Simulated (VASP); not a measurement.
BaMg$_{2}$P$_{2}$ (space group P-3m1): computed properties

All values below come from r2SCAN meta-GGA, VASP's PBE PAW potentials (set 64) (plane waves; VASP).

```yaml
space_group: P-3m1 (164)
cell: a = 4.3715 Å, b = 4.3715 Å, c = 7.6207 Å, α = 90.00°, β = 90.00°, γ = 120.00°
volume_per_atom: 25.22 Å³/atom
band gap (over mesh and band path): 1.42 eV
smallest direct gap (over mesh and band path): 2.06 eV
band_edge_character_without_spin_orbit_coupling: indirect, Γ to M
band_gap_with_spin_orbit_coupling: 1.40 eV
density: 3.26 g/cm³
```

```
CELL_PARAMETERS angstrom
      4.37150     0.00000     0.00000
     -2.18575     3.78583     0.00000
      0.00000     0.00000     7.62070
ATOMIC_POSITIONS crystal
  Ba 0.00000 0.00000 0.00000
  Mg 0.66667 0.33333 0.37762
  Mg 0.33333 0.66667 0.62238
  P  0.66667 0.33333 0.72104
  P  0.33333 0.66667 0.27896
```

Unless said otherwise, spin-orbit coupling is left out, though it shifts the bands of the heavy elements here.

The structure comes from a computed database's BaMg2P2 entry (P-3m1); how it stands against other phases isn't given here. It was relaxed first. Symmetry was kept, so distortions that lower it aren't found.
